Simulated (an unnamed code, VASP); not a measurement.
# YIrS3 in two plane-wave programs

One calculation is typed for both programs; each brings its own data sets. How far apart do they land? The cell is generated by rule, not measured, and may not be a known phase. The cell is taken from a series of runs on this material, whose earlier steps may have relaxed, scaled, displaced or heated it; both programs get it as it stands.

Calculated with the unnamed code; plane waves, with VASP 6.6.1 beside it; LDA.

The structure was built from a prototype and need not be the compound's stable phase.

## (1) Set-up

It takes space group Pm-3m (No. 221, cubic). Conventional cell: a = 5.277 Å, b = 5.277 Å, c = 5.277 Å, α = 90.00°, β = 90.00°, γ = 90.00°. Nearest to Y lie 12 S at 3.73 Å. Nearest to Ir lie 6 S at 2.64 Å. S has 2 Ir at 2.64 Å and 4 Y at 3.73 Å nearest. Farther neighbours and most contacts between anions are not listed.

As a file:

```xyz
5
Lattice="5.2767 0.0000 0.0000 0.0000 5.2767 0.0000 0.0000 0.0000 5.2767" Properties=species:S:1:pos:R:3 pbc="T T T"
Y     0.0000    0.0000    0.0000
Ir    2.6383    2.6383    2.6383
S     2.6383    2.6383    0.0000
S     2.6383    0.0000    2.6383
S     0.0000    2.6383    2.6383
```

## (2) VASP: relaxation of cell and atoms, LDA

The relaxed volume is the usual yardstick between codes: in a stiff, nearly cubic crystal its relative difference is about their pressure difference at one cell divided by the bulk modulus.

Lines of VASP's logs that name or quote its potential files are left out.

INCAR

```
SYSTEM = YIrS3
  PREC = Accurate
  ENCUT = 600
  EDIFF = 1E-6
  ISMEAR = -1
  SIGMA = 0.02
  LREAL = .False.
  LASPH = .True.
  NELM = 100
  ALGO = Normal
  ISIF = 3
  LWAVE = .False.
  LCHARG = .False.
  IBRION = 2
  NSW = 100
  EDIFFG = -0.01
```

POSCAR

```
YIrS3
1.0
    5.2767000000      0.0000000000      0.0000000000
    0.0000000000      5.2767000000      0.0000000000
    0.0000000000      0.0000000000      5.2767000000
Y Ir S
1 1 3
Direct
    0.0000000000      0.0000000000      0.0000000000
    0.5000000000      0.5000000000      0.5000000000
    0.5000000000      0.5000000000      0.0000000000
    0.5000000000      0.0000000000      0.5000000000
    0.0000000000      0.5000000000      0.5000000000
```

KPOINTS

```
Automatic mesh
0
Gamma
  4 4 4
  0 0 0
```

Potentials, in the order of the species: Y_sv, Ir and S (LDA family, release 64).

Run with:

```bash
> mpirun -np 1 vasp_std > vasp.out
```

Numbers of over 12 decimals in the logs are rounded to 6 here.

Output:

```text
[banner, memory and clock lines left out]
POSCAR found type information on POSCAR Y IrS
 POSCAR found :  3 types and       5 ions
 LDA part: xc-table for (Slater(with rela. corr.)+CA(PZ))
 , standard interpolation
 POSCAR, INCAR and KPOINTS ok, starting setup
 FFT: planning ... GRIDC
 FFT: planning ... GRID_SOFT
 FFT: planning ... GRID
 WAVECAR not read
 entering main loop
N       E                     dE             d eps       ncg     rms          rms(c)
DAV:   1     0.265491486507E+03    0.26549E+03   -0.18032E+04   460   0.164E+03
DAV:   2    -0.466276016378E+01   -0.27015E+03   -0.26218E+03   513   0.344E+02
DAV:   3    -0.325291189520E+02   -0.27866E+02   -0.26625E+02   628   0.895E+01
DAV:   4    -0.341094843063E+02   -0.15804E+01   -0.15562E+01   769   0.213E+01
DAV:   5    -0.341497117371E+02   -0.40227E-01   -0.40204E-01   658   0.301E+00    0.128E+01
DAV:   6    -0.311087099005E+02    0.30410E+01   -0.15931E+01   640   0.286E+01    0.140E+01
DAV:   7    -0.297307720215E+02    0.13779E+01   -0.71429E+00   682   0.252E+01    0.788E+00
DAV:   8    -0.294558197684E+02    0.27495E+00   -0.23987E+00   701   0.707E+00    0.494E+00
DAV:   9    -0.294753025901E+02   -0.19483E-01   -0.94047E-01   606   0.483E+00    0.187E+00
DAV:  10    -0.294311045448E+02    0.44198E-01   -0.25491E-01   700   0.234E+00    0.462E-01
DAV:  11    -0.294315939882E+02   -0.48944E-03   -0.16829E-02   708   0.753E-01    0.196E-01
DAV:  12    -0.294315843539E+02    0.96344E-05   -0.95181E-04   692   0.189E-01    0.685E-02
DAV:  13    -0.294315763986E+02    0.79552E-05   -0.72948E-04   756   0.114E-01    0.262E-02
DAV:  14    -0.294315562426E+02    0.20156E-04   -0.30292E-04   659   0.468E-02    0.114E-02
DAV:  15    -0.294315529893E+02    0.32533E-05   -0.28850E-05   645   0.191E-02    0.479E-03
DAV:  16    -0.294315530723E+02   -0.83027E-07   -0.16303E-06   436   0.703E-03
   1 F= -.29431553E+02 E0= -.29425575E+02  d E =-.294316E+02
[...]
2 F= -.32834870E+02 E0= -.32828165E+02  d E =-.340332E+01
[...]
3 F= -.34069173E+02 E0= -.34065075E+02  d E =-.463762E+01
[...]
4 F= -.34070885E+02 E0= -.34066763E+02  d E =-.463933E+01
[...]
5 F= -.34070873E+02 E0= -.34066762E+02  d E =0.121960E-04
       N       E                     dE             d eps       ncg     rms          rms(c)
DAV:   1    -0.340717512052E+02   -0.87849E-03   -0.17905E-02   561   0.122E+00    0.215E-01
DAV:   2    -0.340713854306E+02    0.36577E-03   -0.42126E-03   675   0.630E-01    0.173E-01
DAV:   3    -0.340710724428E+02    0.31299E-03   -0.11812E-03   668   0.349E-01    0.714E-02
DAV:   4    -0.340709961743E+02    0.76269E-04   -0.38642E-04   694   0.143E-01    0.427E-02
DAV:   5    -0.340710018129E+02   -0.56387E-05   -0.41898E-05   666   0.239E-02    0.283E-02
DAV:   6    -0.340710058922E+02   -0.40792E-05   -0.12844E-05   722   0.149E-02    0.112E-02
DAV:   7    -0.340710058334E+02    0.58735E-07   -0.32779E-06   532   0.745E-03
   6 F= -.34071006E+02 E0= -.34066889E+02  d E =-.120466E-03
[... lines that VASP prints between these steps are left out, but for these:]
 ZBRENT: interpolating
 ZBRENT: accuracy reached
 reached required accuracy - stopping structural energy minimisation
```

Hardware: 1 MPI rank of an x86-64 processor (model not recorded), shared host.

From OUTCAR (step 2):

```text
 ion  position               nearest neighbor table
   1  0.000  0.000  0.000-
   2  0.500  0.500  0.500-   3 2.64   4 2.64   5 2.64   3 2.64   4 2.64   5 2.64
   3  0.500  0.500  0.000-   2 2.64   2 2.64
   4  0.500  0.000  0.500-   2 2.64   2 2.64
   5  0.000  0.500  0.500-   2 2.64   2 2.64

----------------------------------------------------------------------------------------

  volume of cell :     146.9221

  direct lattice vectors                    reciprocal lattice vectors
     5.276700000  0.000000000  0.000000000     0.189512385  0.000000000  0.000000000
     0.000000000  5.276700000  0.000000000     0.000000000  0.189512385  0.000000000
     0.000000000  0.000000000  5.276700000     0.000000000  0.000000000  0.189512385

 Following reciprocal coordinates:
            Coordinates               Weight
  0.000000  0.000000  0.000000      1.000000
  0.250000  0.000000  0.000000      6.000000
  0.500000  0.000000  0.000000      3.000000
  0.250000  0.250000  0.000000     12.000000
  0.500000  0.250000  0.000000     12.000000
  0.500000  0.500000  0.000000      3.000000
  0.250000  0.250000  0.250000      8.000000
  0.500000  0.250000  0.250000     12.000000
  0.500000  0.500000  0.250000      6.000000
  0.500000  0.500000  0.500000      1.000000
   k-points           NKPTS =     10   k-points in BZ     NKDIM =     10   number of bands    NBANDS=     23
   number of dos      NEDOS =    301   number of ions     NIONS =      5
   total plane-waves  NPLWV =  74088
   dimension x,y,z NGX =    42 NGY =   42 NGZ =   42
   dimension x,y,z NGXF=    84 NGYF=   84 NGZF=   84
   ions per type =               1   1   3
   NGX,Y,Z   is equivalent  to a cutoff of  13.23, 13.23, 13.23 a.u.
   NGXF,Y,Z  is equivalent  to a cutoff of  26.46, 26.46, 26.46 a.u.
 SYSTEM =  YIrS3
[...]
5      -8.4952      2.00000
      6      -6.7653      2.00000
      7      -6.7298      2.00000
      8      -0.1394      2.00000
      9       0.9825      2.00000
     10       0.9825      2.00000
     11       1.9686      2.00000
     12       1.9686      2.00000
     13       2.7862      2.00000
     14       3.0481      2.00000
     15       3.2635      2.00000
     16       4.5213      2.00000
     17       4.5213      2.00000
     18       4.9721      2.00000
     19       5.5345      2.00000
     20       5.5345      2.00000
     21       6.2758      0.00000
     22       7.5083      0.00000
     23       7.6619      0.00000

 k-point     3 :       0.5000    0.0000    0.0000
  band No.  band energies     occupation
      1     -37.7237      2.00000
      2     -17.7459      2.00000
      3     -17.7127      2.00000
      4     -17.7127      2.00000
      5      -8.1142      2.00000
      6      -6.8408      2.00000
      7      -6.6983      2.00000
      8      -0.9821      2.00000
      9       1.2188      2.00000
     10       1.2188      2.00000
     11       1.2812      2.00000
     12       1.2812      2.00000
     13       2.2168      2.00000
     14       2.7531      2.00000
     15       2.8341      2.00000
     16       4.4998      2.00000
     17       4.4998      2.00000
     18       5.0238      2.00000
     19       6.2126      0.00000
     20       6.2126      0.00000
     21       6.7996      0.00000
     22       7.5513      0.00000
     23       8.0253      0.00000

 k-point     4 :       0.2500    0.2500    0.0000
  band No.  band energies     occupation
      1     -37.7237      2.00000
      2     -17.7294      2.00000
      3     -17.7274      2.00000
      4     -17.7127      2.00000
      5      -8.2059      2.00000
      6      -6.7288      2.00000
      7      -6.7164      2.00000
      8      -0.3720      2.00000
      9       0.1729      2.00000
     10       0.8290      2.00000
     11       0.9824      2.00000
     12       1.6326      2.00000
     13       2.5850      2.00000
     14       3.0660      2.00000
     15       3.4415      2.00000
     16       4.4199      2.00000
     17       4.8003      2.00000
     18       5.2342      2.00000
     19       5.3983      2.00000
     20       5.6815      1.99956
     21       7.7573      0.00000
     22       7.8047      0.00000
     23       8.3872      0.00000

 k-point     5 :       0.5000    0.2500    0.0000
  band No.  band energies     occupation
      1     -37.7234      2.00000
      2     -17.7426      2.00000
      3     -17.7260      2.00000
      4     -17.7113      2.00000
      5      -7.8408      2.00000
      6      -6.7515      2.00000
      7      -6.6882      2.00000
      8      -1.0771      2.00000
      9       0.0265      2.00000
     10       0.1201      2.00000
     11       1.1268      2.00000
     12       1.1644      2.00000
     13       2.5350      2.00000
     14       2.7425      2.00000
     15       3.3321      2.00000
     16       4.1797      2.00000
     17       5.2021      2.00000
     18       5.7471      1.98845
     19       5.7495      1.98702
     20       5.9312      0.03401
     21       8.4906      0.00000
     22       8.5164      0.00000
     23       8.5377      0.00000

------------------------ aborting loop because EDIFF is reached ----------------------------------------

  FORCE on cell =-STRESS in cart. coord.  units (eV):
  Direction    XX          YY          ZZ          XY          YZ          ZX
  --------------------------------------------------------------------------------------
  augment     3.18819     3.18819     3.18819     0.00000    -0.00000     0.00000
  -------------------------------------------------------------------------------------
  Total       -0.0059130     -0.0059130     -0.0059130     -0.0000000      0.0000000      0.0000000
  in kB       -0.0978105     -0.0978105     -0.0978105     -0.0000000      0.0000000      0.0000000
  external PRESSURE =      -0.0978105 kB  Pullay stress =       0.0000000 kB

 VOLUME and BASIS-vectors are now :
 -----------------------------------------------------------------------------
  energy-cutoff  :      600.00
  volume of cell :       96.86
      direct lattice vectors                 reciprocal lattice vectors
     4.592443891 -0.000000000 -0.000000000     0.217748986  0.000000000  0.000000000
    -0.000000000  4.592443891  0.000000000     0.000000000  0.217748986  0.000000000
    -0.000000000 -0.000000000  4.592443891     0.000000000  0.000000000  0.217748986

 POSITION                                       TOTAL-FORCE (eV/Angst)
 -----------------------------------------------------------------------------------
      0.00000      0.00000      0.00000        -0.000000      0.000000      0.000000
      2.29622      2.29622      2.29622         0.000000     -0.000000      0.000000
      2.29622      2.29622     -0.00000        -0.000000      0.000000      0.000000
      2.29622     -0.00000      2.29622        -0.000000      0.000000      0.000000
     -0.00000      2.29622      2.29622         0.000000      0.000000      0.000000
 -----------------------------------------------------------------------------------
    total drift:                                0.000000     -0.000000      0.000000

  FREE ENERGIE OF THE ION-ELECTRON SYSTEM (eV)
  ---------------------------------------------------
  free  energy   TOTEN  =       -34.0710058334 eV

  energy  without entropy=      -34.0627726256  energy(sigma->0) =      -34.06688923

 reached required accuracy - stopping structural energy minimisation

[... 5 further parts left out ...]
```

CONTCAR:

```
YIrS3
   1.00000000000000
     4.5924438910645984   -0.0000000000000000   -0.0000000000000000
    -0.0000000000000000    4.5924438910645984    0.0000000000000000
    -0.0000000000000000   -0.0000000000000000    4.5924438910645984
  Y               Ir              S
     1     1     3
Direct
     0.0000000000000000    0.0000000000000000    0.0000000000000000
     0.5000000000000000    0.5000000000000000    0.5000000000000000
     0.5000000000000000    0.5000000000000000    0.0000000000000000
     0.5000000000000000    0.0000000000000000    0.5000000000000000
     0.0000000000000000    0.5000000000000000    0.5000000000000000
```

This run has no spin polarisation, so a moment on Ir, if there is one, isn't seen.

[end of part 1 of 2]

[Lines on the potential files, build, host, timing and source positions are cut from VASP's logs without a mark.]

[Logs are printed without paths, hosts, clocks, repeated set-up lines and the standing remarks that a program may print on its own settings, such as how far it seeks lower states.]

[Hosts, paths, dates, database ids (printed as entryN), source tags and the programs' standing remarks are cut or masked in the printed files.]

[VASP runs that did not converge can be left out without a line of their own.]
